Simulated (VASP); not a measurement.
Calculation: PBE GGA, VASP's PBE PAW potentials (set 64) (plane waves; VASP).

VASP input:

INCAR:
```
# general
SYSTEM =Mo
PREC   =Accurate
ENCUT  =400   # plane-wave cut-off (eV)
LREAL  =.FALSE.
LASPH  =.TRUE.
ICHARG =11

# electronic loop
EDIFF  =1E-7
NELM   =100   # most electronic steps
ALGO   =Normal   # blocked Davidson
LMAXMIX=4

# smearing
ISMEAR =0   # Gaussian
SIGMA  =0.05

# functional
GGA    =PE   # PBE

# output
LWAVE  =.FALSE.
LCHARG =.FALSE.
LORBIT =11   # lm-projected
```

**POSCAR**
```
Mo
1
   -1.5800013706     1.5800013706     1.5800013706
    1.5800013706    -1.5800013706     1.5800013706
    1.5800013706     1.5800013706    -1.5800013706
Mo
1
Direct
  0.0000000000   0.0000000000   0.0000000000
```

**KPOINTS**
```
k-points along high-symmetry lines
15
Line-mode
Reciprocal
  0.000000   0.000000   0.000000 ! GAMMA
  0.500000  -0.500000   0.500000 ! H

  0.500000  -0.500000   0.500000 ! H
  0.000000   0.000000   0.500000 ! N

  0.000000   0.000000   0.500000 ! N
  0.000000   0.000000   0.000000 ! GAMMA

  0.000000   0.000000   0.000000 ! GAMMA
  0.250000   0.250000   0.250000 ! P

  0.250000   0.250000   0.250000 ! P
  0.500000  -0.500000   0.500000 ! H

  0.250000   0.250000   0.250000 ! P
  0.000000   0.000000   0.500000 ! N
```

POTCAR, in this order: Mo_sv (PBE.64 set). Program: vasp_std. Read from the step before: CHGCAR.

The resulting files:

**OUTCAR**
```
 ion  position               nearest neighbor table
   1  0.000  0.000  0.000-
  LATTYP: Found a body centered cubic cell.
 ALAT       =     3.1600027412
 Subroutine PRICEL returns:
 Original cell was already a primitive cell.
 Subroutine GETGRP returns: Found 48 space group operations
The static configuration has the point symmetry O_h .
The dynamic configuration has the point symmetry O_h .
 Subroutine INISYM returns: Found 48 space group operations
   k-points           NKPTS =     90   k-points in BZ     NKDIM =     90   number of bands    NBANDS=     11
   number of dos      NEDOS =    301   number of ions     NIONS =      1
   total plane-waves  NPLWV =   5832
   dimension x,y,z NGX =    18 NGY =   18 NGZ =   18
   dimension x,y,z NGXF=    36 NGYF=   36 NGZF=   36
   ions per type =               1
   PREC   = accura    normal or accurate (medium, high low for compatibility)
   ISTART =      0    job   : 0-new  1-cont  2-samecut
   ICHARG =     11    charge: 1-file 2-atom 10-const
   ISPIN  =      1    spin polarized calculation?
   LNONCOLLINEAR =      F non collinear calculations
   LSORBIT =      F    spin-orbit coupling
   INIWAV =      1    electr: 0-lowe 1-rand  2-diag
   ENCUT  =  400.0 eV  29.40 Ry    5.42 a.u.   4.46  4.46  4.46*2*pi/ulx,y,z
   NELM   =    100;   NELMIN=  2; NELMDL= -5     # of ELM steps
...
```

File OSZICAR:
```
       N       E                     dE             d eps       ncg     rms          rms(c)
DAV:   1     0.723355537751E+02    0.72336E+02   -0.73482E+03  2002   0.108E+03
DAV:   2    -0.106988751168E+02   -0.83034E+02   -0.80019E+02  2160   0.300E+02
DAV:   3    -0.116756216512E+02   -0.97675E+00   -0.96413E+00  2187   0.324E+01
DAV:   4    -0.116784587472E+02   -0.28371E-02   -0.28369E-02  2221   0.203E+00
DAV:   5    -0.116784739512E+02   -0.15204E-04   -0.15204E-04  2285   0.141E-01
DAV:   6    -0.116784741113E+02   -0.16018E-06   -0.16061E-06  2234   0.132E-02
DAV:   7    -0.116784741146E+02   -0.32705E-08   -0.23430E-08  1857   0.131E-03
   1 F= -.11678474E+02 E0= -.11678348E+02  d E =-.251723E-03
```

File OUTCAR:
```
 val. band max:       12.7583907793   @ k =   0.2143  -0.2143   0.2143

 cond. band min:      12.8859179896   @ k =   0.0000   0.0000   0.2143



 k-point     1 :       0.0000    0.0000    0.0000
  band No.  band energies     occupation
      1     -48.8403      2.00000
      2     -22.1310      2.00000
      3     -22.1310      2.00000
      4     -22.1310      2.00000
      5       5.2400      2.00000
      6      11.0933      2.00000
      7      11.0933      2.00000
      8      11.0933      2.00000
      9      14.0848      0.00000
     10      14.0848      0.00000
     11      27.2641      0.00000

 k-point     2 :       0.0357   -0.0357    0.0357
  band No.  band energies     occupation
      1     -48.8341      2.00000
      2     -22.1552      2.00000
      3     -22.1421      2.00000
      4     -22.1421      2.00000
      5       5.3528      2.00000
      6      11.0859      2.00000
      7      11.0859      2.00000
      8      11.1424      2.00000
      9      13.9352      0.00000
     10      14.1373      0.00000
     11      27.3905      0.00000

 k-point     3 :       0.0714   -0.0714    0.0714
  band No.  band energies     occupation
      1     -48.8158      2.00000
      2     -22.2274      2.00000
      3     -22.1752      2.00000
      4     -22.1752      2.00000
      5       5.6814      2.00000
      6      11.0717      2.00000
      7      11.0717      2.00000
      8      11.2888      2.00000
      9      13.5153      0.00000
     10      14.2879      0.00000
     11      27.7371      0.00000

 k-point     4 :       0.1071   -0.1071    0.1071
  band No.  band energies     occupation
      1     -48.7866      2.00000
      2     -22.3371      2.00000
      3     -22.2293      2.00000
      4     -22.2293      2.00000
      5       6.1969      2.00000
      6      11.0743      2.00000
      7      11.0743      2.00000
      8      11.5296      2.00000
      9      12.8945      0.03706
     10      14.5214      0.00000
...
```

The density is held fixed in this step, so its total energy and stress have no physical meaning. Mo is a metal: the printed band edges are only sampled levels on either side of a Fermi level set from the k-points of this path, and there is no gap between them.

The compound is Mo in the bcc structure. It was relaxed first.
